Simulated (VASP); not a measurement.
# LiH in VASP: how settings move the PBE single point, part 2 of 2

VASP 6.6.1, plane waves, PAW; reference level PBE. The steps go on from the part before.

## Step 4: Altered input 2

INCAR reads:

```
ENCUT = 520.000000
SIGMA = 0.020000
EDIFF = 1.00e-07
GGA = PE
PREC = Accurate
IBRION = -1
ISIF = 2
ISMEAR = -1
NBANDS = 9
NELM = 120
NSW = 0
LASPH = .TRUE.
LCHARG = .FALSE.
LWAVE = .FALSE.
LREAL = .FALSE.
AMIX = 0.8
```

KPOINTS reads:

```
KPOINTS created by Atomic Simulation Environment
0
Gamma
10 10 10
0 0 0
```

POSCAR reads:

```
Li H
 1.0000000000000000
     0.0200299484000000    2.0230247895000000    2.0230247895000000
     2.0230247895000000    0.0200299484000000    2.0230247895000000
     2.0230247895000000    2.0230247895000000    0.0200299484000000
 Li  H
   1   1
Cartesian
  0.0000000000000000  0.0000000000000000  0.0000000000000000
  2.0330397636999988  2.0330397636999988  2.0330397636999997
```

On the command line:

```console
mpirun -np 1 vasp_std
```

Printed to the terminal (iteration lines stand in OSZICAR):

```text
POSCAR found type information on POSCAR LiH
 POSCAR found :  2 types and       2 ions
 LDA part: xc-table for (Slater+PW92), standard interpolation
 POSCAR, INCAR and KPOINTS ok, starting setup
 FFT: planning ... GRIDC
 FFT: planning ... GRID_SOFT
 FFT: planning ... GRID
 WAVECAR not read
 entering main loop
```

OSZICAR:

```text
N       E                     dE             d eps       ncg     rms          rms(c)
DAV:   1    -0.174640264124E+01   -0.17464E+01   -0.14680E+03  2120   0.407E+02
DAV:   2    -0.630669920942E+01   -0.45603E+01   -0.45396E+01  2968   0.544E+01
DAV:   3    -0.636755314637E+01   -0.60854E-01   -0.60827E-01  2511   0.525E+00
DAV:   4    -0.636785647091E+01   -0.30332E-03   -0.30330E-03  2947   0.336E-01
DAV:   5    -0.636785772108E+01   -0.12502E-05   -0.12502E-05  2479   0.161E-02    0.287E+00
DAV:   6    -0.612174955610E+01    0.24611E+00   -0.62710E-01  2298   0.246E+00    0.352E-01
DAV:   7    -0.612565544400E+01   -0.39059E-02   -0.16752E-02  2452   0.872E-01    0.187E-01
DAV:   8    -0.612598094858E+01   -0.32550E-03   -0.61832E-04  2950   0.127E-01    0.435E-02
DAV:   9    -0.612598274469E+01   -0.17961E-05   -0.14775E-05  2596   0.163E-02    0.184E-02
DAV:  10    -0.612598345292E+01   -0.70823E-06   -0.13544E-06  2901   0.630E-03    0.546E-04
DAV:  11    -0.612598342767E+01    0.25250E-07   -0.23134E-08  1544   0.129E-03
   1 F= -.61259834E+01 E0= -.61259834E+01  d E =-.405513E-15
```

Parts of OUTCAR:

```text
k-points           NKPTS =    116   k-points in BZ     NKDIM =    116   number of bands    NBANDS=      9

   NELECT =       4.0000    total number of electrons

   dimension x,y,z NGX =    24 NGY =   24 NGZ =   24
   dimension x,y,z NGXF=    48 NGYF=   48 NGZF=   48

  energy-cutoff  :      520.00
  volume of cell :       16.31
      direct lattice vectors                 reciprocal lattice vectors
     0.020029948  2.023024789  2.023024789    -0.250855890  0.248396519  0.248396519
     2.023024789  0.020029948  2.023024789     0.248396519 -0.250855890  0.248396519
     2.023024789  2.023024789  0.020029948     0.248396519  0.248396519 -0.250855890

 k-points in reciprocal lattice and weights: KPOINTS created by Atomic Simulation Env
   0.00000000  0.00000000  0.00000000       0.001
   0.10000000  0.00000000  0.00000000       0.006
   0.20000000  0.00000000  0.00000000       0.006
   0.30000000  0.00000000 -0.00000000       0.006
   0.40000000 -0.00000000 -0.00000000       0.006
   0.50000000  0.00000000 -0.00000000       0.003
   0.10000000  0.10000000 -0.00000000       0.006
   0.20000000  0.10000000 -0.00000000       0.012
[... 108 more k-points ...]

 E-fermi :   0.6303

 k-point     1 :       0.0000    0.0000    0.0000
  band No.  band energies     occupation
      1     -44.2727      2.00000
      2      -5.3527      2.00000
      3      15.9483      0.00000
      4      17.4923      0.00000
      5      17.9336      0.00000
      6      17.9336      0.00000
      7      22.1407      0.00000
      8      22.6600      0.00000
      9      22.6600      0.00000

 k-point     2 :       0.1000    0.0000    0.0000
  band No.  band energies     occupation
      1     -44.2684      2.00000
      2      -5.1749      2.00000
      3      14.5854      0.00000
      4      16.8027      0.00000
      5      17.1666      0.00000
      6      17.5315      0.00000
      7      21.9104      0.00000
      8      23.0344      0.00000
      9      23.5039      0.00000

 k-point     3 :       0.2000    0.0000    0.0000
  band No.  band energies     occupation
      1     -44.2573      2.00000
      2      -4.6555      2.00000
      3      11.4003      0.00000
      4      15.4691      0.00000
      5      16.5804      0.00000
      6      16.8792      0.00000
      7      22.7006      0.00000
      8      23.0044      0.00000
      9      23.1307      0.00000

 k-point     4 :       0.3000    0.0000   -0.0000
  band No.  band energies     occupation
      1     -44.2433      2.00000
      2      -3.8539      2.00000
      3       8.2641      0.00000
      4      14.4224      0.00000
      5      16.2293      0.00000
      6      16.4708      0.00000
      7      20.9235      0.00000
      8      21.0784      0.00000
      9      24.2288      0.00000

 k-point     5 :       0.4000   -0.0000   -0.0000
  band No.  band energies     occupation
      1     -44.2321      2.00000
      2      -2.9704      2.00000
      3       5.9044      0.00000
      4      13.7432      0.00000
      5      16.2034      0.00000
      6      16.3835      0.00000
      7      19.3919      0.00000
      8      19.6076      0.00000
      9      26.0312      0.00000

[... the tables of k-points 6 to 116 left out ...]

  Total       -0.0749614     -0.0749614     -0.0749614     -0.0493579     -0.0493579     -0.0493579
  in kB       -7.3622881     -7.3622881     -7.3622881     -4.8476566     -4.8476566     -4.8476566
  external PRESSURE =      -7.3622881 kB  Pullay stress =       0.0000000 kB

 POSITION                                       TOTAL-FORCE (eV/Angst)
 -----------------------------------------------------------------------------------
      0.00000      0.00000      0.00000         0.000000     -0.000000      0.000000
      2.03304      2.03304      2.03304        -0.000000      0.000000     -0.000000
 -----------------------------------------------------------------------------------
    total drift:                                0.000000     -0.000000     -0.000000

  FREE ENERGIE OF THE ION-ELECTRON SYSTEM (eV)
  ---------------------------------------------------
  free  energy   TOTEN  =        -6.1259834277 eV

  energy  without entropy=       -6.1259834277  energy(sigma->0) =       -6.12598343
```

Wall time 7.7 s (1 MPI rank of Intel Xeon Platinum 8488C, shared host); peak memory 0.14 GiB.

Changed: AMIX = 0.8. VASP runs to the end. Against the reference the energy moves by less than 0.1 meV/atom. These tags change the road and not the goal, and the results agree.

## Step 5: Altered input 3

INCAR reads:

```
ENCUT = 520.000000
SIGMA = 0.020000
EDIFF = 1.00e-07
GGA = PE
PREC = Accurate
IBRION = -1
ISIF = 2
ISMEAR = -1
NBANDS = 9
NSW = 0
LASPH = .TRUE.
LCHARG = .FALSE.
LWAVE = .FALSE.
LREAL = .FALSE.
ISPIN = 2
MAGMOM = 2 2
NELM = 62
```

KPOINTS reads:

```
KPOINTS created by Atomic Simulation Environment
0
Gamma
10 10 10
0 0 0
```

POSCAR reads:

```
Li H
 1.0000000000000000
     0.0200299484000000    2.0230247895000000    2.0230247895000000
     2.0230247895000000    0.0200299484000000    2.0230247895000000
     2.0230247895000000    2.0230247895000000    0.0200299484000000
 Li  H
   1   1
Cartesian
  0.0000000000000000  0.0000000000000000  0.0000000000000000
  2.0330397636999988  2.0330397636999988  2.0330397636999997
```

On the command line:

```console
mpirun -np 1 vasp_std
```

Printed to the terminal (iteration lines stand in OSZICAR):

```text
POSCAR found type information on POSCAR LiH
 POSCAR found :  2 types and       2 ions
 LDA part: xc-table for (Slater+PW92), standard interpolation
 POSCAR, INCAR and KPOINTS ok, starting setup
 FFT: planning ... GRIDC
 FFT: planning ... GRID_SOFT
 FFT: planning ... GRID
 WAVECAR not read
 entering main loop
```

OSZICAR:

```text
N       E                     dE             d eps       ncg     rms          rms(c)
DAV:   1     0.187303617832E+02    0.18730E+02   -0.18512E+03  4232   0.443E+02
DAV:   2     0.137807147988E+02   -0.49496E+01   -0.47761E+01  5978   0.550E+01
DAV:   3     0.137109562185E+02   -0.69759E-01   -0.69670E-01  5049   0.556E+00
DAV:   4     0.137104401090E+02   -0.51611E-03   -0.51597E-03  5915   0.413E-01
DAV:   5     0.137104365314E+02   -0.35776E-05   -0.35769E-05  5084   0.217E-02    0.182E+01
DAV:   6    -0.497109742528E+01   -0.18682E+02   -0.33691E+00  4863   0.750E+00    0.857E+00
DAV:   7    -0.620886759254E+01   -0.12378E+01   -0.12429E+00  5173   0.576E+00    0.246E+00
DAV:   8    -0.612254206566E+01    0.86326E-01   -0.92278E-02  4917   0.182E+00    0.194E+00
DAV:   9    -0.611234519131E+01    0.10197E-01   -0.18338E-01  4477   0.186E+00    0.401E-01
DAV:  10    -0.612488348767E+01   -0.12538E-01   -0.12663E-02  4622   0.836E-01    0.158E-01
DAV:  11    -0.612528356092E+01   -0.40007E-03   -0.39208E-03  5075   0.332E-01    0.929E-02
DAV:  12    -0.612593671887E+01   -0.65316E-03   -0.11459E-03  4601   0.185E-01    0.291E-02
DAV:  13    -0.612597926054E+01   -0.42542E-04   -0.16285E-04  4983   0.580E-02    0.111E-02
DAV:  14    -0.612598328856E+01   -0.40280E-05   -0.15073E-05  4623   0.184E-02    0.220E-03
DAV:  15    -0.612598294688E+01    0.34168E-06   -0.11326E-06  4884   0.662E-03    0.196E-03
DAV:  16    -0.612598332936E+01   -0.38249E-06   -0.25092E-07  4516   0.400E-03    0.589E-04
DAV:  17    -0.612598338286E+01   -0.53499E-07   -0.34667E-08  4415   0.157E-03
   1 F= -.61259834E+01 E0= -.61259834E+01  d E =-.405912E-15  mag=    -0.0000
```

From OUTCAR:

```text
k-points           NKPTS =    116   k-points in BZ     NKDIM =    116   number of bands    NBANDS=      9

   NELECT =       4.0000    total number of electrons

   dimension x,y,z NGX =    24 NGY =   24 NGZ =   24
   dimension x,y,z NGXF=    48 NGYF=   48 NGZF=   48

  energy-cutoff  :      520.00
  volume of cell :       16.31
      direct lattice vectors                 reciprocal lattice vectors
     0.020029948  2.023024789  2.023024789    -0.250855890  0.248396519  0.248396519
     2.023024789  0.020029948  2.023024789     0.248396519 -0.250855890  0.248396519
     2.023024789  2.023024789  0.020029948     0.248396519  0.248396519 -0.250855890

 k-points in reciprocal lattice and weights: KPOINTS created by Atomic Simulation Env
   0.00000000  0.00000000  0.00000000       0.001
   0.10000000  0.00000000  0.00000000       0.006
   0.20000000  0.00000000  0.00000000       0.006
   0.30000000  0.00000000 -0.00000000       0.006
   0.40000000 -0.00000000 -0.00000000       0.006
   0.50000000  0.00000000 -0.00000000       0.003
   0.10000000  0.10000000 -0.00000000       0.006
   0.20000000  0.10000000 -0.00000000       0.012
[... 108 more k-points ...]

 E-fermi :   0.6302

 k-point     1 :       0.0000    0.0000    0.0000
  band No.  band energies     occupation
      1     -44.2728      1.00000
      2      -5.3527      1.00000
      3      15.9483      0.00000
      4      17.4922      0.00000
      5      17.9336      0.00000
      6      17.9336      0.00000
      7      22.1406      0.00000
      8      22.6600      0.00000
      9      22.6600      0.00000

 k-point     2 :       0.1000    0.0000    0.0000
  band No.  band energies     occupation
      1     -44.2685      1.00000
      2      -5.1749      1.00000
      3      14.5854      0.00000
      4      16.8027      0.00000
      5      17.1666      0.00000
      6      17.5315      0.00000
      7      21.9103      0.00000
      8      23.0344      0.00000
      9      23.5039      0.00000

 k-point     3 :       0.2000    0.0000    0.0000
  band No.  band energies     occupation
      1     -44.2574      1.00000
      2      -4.6555      1.00000
      3      11.4002      0.00000
      4      15.4691      0.00000
      5      16.5804      0.00000
      6      16.8792      0.00000
      7      22.7005      0.00000
      8      23.0044      0.00000
      9      23.1307      0.00000

 k-point     4 :       0.3000    0.0000   -0.0000
  band No.  band energies     occupation
      1     -44.2434      1.00000
      2      -3.8539      1.00000
      3       8.2640      0.00000
      4      14.4223      0.00000
      5      16.2292      0.00000
      6      16.4708      0.00000
      7      20.9234      0.00000
      8      21.0784      0.00000
      9      24.2288      0.00000

 k-point     5 :       0.4000   -0.0000   -0.0000
  band No.  band energies     occupation
      1     -44.2322      1.00000
      2      -2.9704      1.00000
      3       5.9044      0.00000
      4      13.7431      0.00000
      5      16.2034      0.00000
      6      16.3834      0.00000
      7      19.3919      0.00000
      8      19.6076      0.00000
      9      26.0312      0.00000

[... the tables of k-points 6 to 116 left out ...]

  Total       -0.0751616     -0.0751616     -0.0751616     -0.0493567     -0.0493567     -0.0493567
  in kB       -7.3819498     -7.3819498     -7.3819498     -4.8475406     -4.8475406     -4.8475406
  external PRESSURE =      -7.3819498 kB  Pullay stress =       0.0000000 kB

 POSITION                                       TOTAL-FORCE (eV/Angst)
 -----------------------------------------------------------------------------------
      0.00000      0.00000      0.00000         0.000000      0.000000     -0.000000
      2.03304      2.03304      2.03304        -0.000000      0.000000      0.000000
 -----------------------------------------------------------------------------------
    total drift:                                0.000000     -0.000000     -0.000000

  FREE ENERGIE OF THE ION-ELECTRON SYSTEM (eV)
  ---------------------------------------------------
  free  energy   TOTEN  =        -6.1259833829 eV

  energy  without entropy=       -6.1259833829  energy(sigma->0) =       -6.12598338
```

Wall time 22 s (1 MPI rank of Intel Xeon Platinum 8488C, shared host); peak memory 0.16 GiB.

Changed: ISPIN = 2, MAGMOM = 2 2, NELM = 62. VASP runs to the end. Against the reference the energy moves by less than 0.1 meV/atom. The run starts with moments and ends with 0.00 μB a cell: no net moment is left.

## Step 6: Side by side

This closing draws on all 2 parts.

| run | changed | ending | energy change (meV/atom) | pressure (GPa) | gap on the mesh (eV; negative: overlap) | electronic steps | time | usable |
| --- | --- | --- | --- | --- | --- | --- | --- | --- |
| ref. | – | converged | 0 | -0.7 | 2.99 | 11 | 9.4 s | yes |
| 1 | IVDW = 11, ALGO = Fast, NELECT = 3.9 | converged | – | -7.4 | – | 17 | 15 s | no |
| 2 | AMIX = 0.8 | converged | 0.0 | -0.7 | 2.99 | 11 | 7.7 s | yes |
| 3 | ISPIN = 2, MAGMOM = 2 2, NELM = 62 | converged | 0.0 | -0.7 | – | 17 | 22 s | yes |

What this shows: Of 3 altered inputs, 1 ended normally on a faulty or unsound input, 2 gave usable results.
